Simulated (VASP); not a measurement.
Computed results, one entry a study.

```cif
data_mgse
_symmetry_space_group_name_H-M 'P 1'
_symmetry_Int_Tables_number 1
_cell_length_a 3.8608
_cell_length_b 3.8608
_cell_length_c 37.1100
_cell_angle_alpha 90.000
_cell_angle_beta 90.000
_cell_angle_gamma 90.000
_cell_volume 553.15
loop_
_atom_site_label
_atom_site_type_symbol
_atom_site_fract_x
_atom_site_fract_y
_atom_site_fract_z
_atom_site_occupancy
Mg1 Mg 0.50000 0.50000 0.24389 1
Mg2 Mg 0.00000 0.00000 0.31104 1
Mg3 Mg 0.50000 0.50000 0.38934 1
Mg4 Mg 0.00000 0.00000 0.46212 1
Mg5 Mg 0.50000 0.50000 0.53788 1
Mg6 Mg 0.00000 0.00000 0.61066 1
Mg7 Mg 0.50000 0.50000 0.68896 1
Mg8 Mg 0.00000 0.00000 0.75611 1
Se9 Se 0.00000 0.00000 0.23654 1
Se10 Se 0.50000 0.50000 0.31483 1
Se11 Se 0.00000 0.00000 0.38773 1
Se12 Se 0.50000 0.50000 0.46309 1
Se13 Se 0.00000 0.00000 0.53691 1
Se14 Se 0.50000 0.50000 0.61227 1
Se15 Se 0.00000 0.00000 0.68517 1
Se16 Se 0.50000 0.50000 0.76346 1
_calc_subject 'MgSe (001), 8 units: relaxation and electronic structure'
_calc_method 'PBE; plane waves and PAW (Mg, Se) (and 1 further level or step)'
_calc_program 'VASP 6.6.1'
_calc_settings_of_one_run 'PAW datasets (Mg, Se), PAW release PBE 64, 8×8×1 k-mesh, ENCUT 300 eV, ISMEAR 0, SIGMA 0.05 eV'
_calc_notes 'Values taken over the cell’s volume include its vacuum. Semilocal band edges put the ionisation potential too low and the gap too small. The cell in the plane was kept as given and was not relaxed here.'
_calc_ionisation_potential_of_the_clean_slab '5.26 eV'
_calc_polarisability_per_area_of_the_slab_or_monolayer '1.54 Å'
```

Measured cost of this study's runs, whether or not they are used above (VASP, PBE, MgSe, 16 atoms, k-mesh 8×8×1, cutoff 300 eV), all on 4 MPI ranks of Intel Xeon 6975P-C (Granite Rapids), shared host:

| run | runs | wall time |
| --- | --- | --- |
| relaxation of atoms | 1 | 2 min |
| SCF and DOS | 1 | 23 s |
| SCF | 2 | 19 to 23 s each |

[Lines on the potential files, build, host, timing and source positions are cut from VASP's logs without a mark.]

[Logs are printed without paths, hosts, clocks, repeated set-up lines and the standing remarks that a program may print on its own settings, such as how far it seeks lower states.]

[Hosts, paths, dates, database ids (printed as entryN), source tags and the programs' standing remarks are cut or masked in the printed files.]

[Runs that stopped without an error message from VASP are left out.]

[In band tables of VASP the shares of atoms and orbitals are scaled to a sum of 1 inside the atoms' spheres.]
